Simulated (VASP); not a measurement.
Calculation: r2SCAN meta-GGA with spin-orbit coupling, VASP's PBE PAW potentials (set 64) (plane waves; VASP 6.6.1).

VASP ran on this input.

File POSCAR:
```
Ni2Ge
1
    3.9766409340     0.0000000000    -0.0000000000
   -1.9883204670     3.4438725073     0.0000000000
    0.0000000000     0.0000000000     5.0285417968
Ni Ge
4 2
Direct
  0.6666670000   0.3333330000   0.2500000000
  0.3333330000   0.6666670000   0.7500000000
  0.0000000000   0.0000000000   0.0000000000
  0.0000000000   0.0000000000   0.5000000000
  0.6666670000   0.3333330000   0.7500000000
  0.3333330000   0.6666670000   0.2500000000
```

### KPOINTS
```
Automatic
0
Gamma
  8 8 6
0 0 0
```

KPOINTS_OPT:
```
k-points along high-symmetry lines
5
Line-mode
Reciprocal
  0.000000   0.000000   0.000000 ! GAMMA
  0.500000   0.000000   0.000000 ! M

  0.500000   0.000000   0.000000 ! M
  0.333333   0.333333   0.000000 ! K

  0.333333   0.333333   0.000000 ! K
  0.000000   0.000000   0.000000 ! GAMMA

  0.000000   0.000000   0.000000 ! GAMMA
  0.000000   0.000000   0.500000 ! A

  0.000000   0.000000   0.500000 ! A
  0.500000   0.000000   0.500000 ! L

  0.500000   0.000000   0.500000 ! L
  0.333333   0.333333   0.500000 ! H

  0.333333   0.333333   0.500000 ! H
  0.000000   0.000000   0.500000 ! A

  0.500000   0.000000   0.500000 ! L
  0.500000   0.000000   0.000000 ! M

  0.333333   0.333333   0.500000 ! H
  0.333333   0.333333   0.000000 ! K
```

### INCAR
```
! general
SYSTEM    =Ni2Ge
PREC      =Accurate
ENCUT     =400
LREAL     =.False.
LASPH     =.True.

! electronic loop
EDIFF     =1E-6
NELM      =100
ALGO      =Normal
LMAXMIX   =4
LMIXTAU   =.True.

! smearing
ISMEAR    =0
SIGMA     =0.05

! functional
METAGGA   =R2SCAN
GGA_COMPAT=.False.

! spin
MAGMOM    =0 0 0 0 0 0 0 0 0 0 0 0 0 0 0 0 0 0
LSORBIT   =.True.

! output
LWAVE     =.False.
LCHARG    =.False.
```

POTCAR, in this order: Ni Ge_d (PBE.64 set). Program: vasp_ncl.

Task: What will the output report for the number of irreducible k-points (NKPTS), number of bands (NBANDS), largest plane-wave count, number of space-group operations, FFT grid (NGX, NGY, NGZ)?

Result: 
| Item | Result |
|---|---|
| number of irreducible k-points (NKPTS) | 40 |
| number of bands (NBANDS) | 80 |
| largest plane-wave count | 2566 |
| number of space-group operations | 24 |
| FFT grid (NGX, NGY, NGZ) | 28 × 28 × 36 |

The structure comes from a computed database's Ni2Ge entry (P6_3/mmc); how it stands against other phases isn't given here. It was relaxed first.
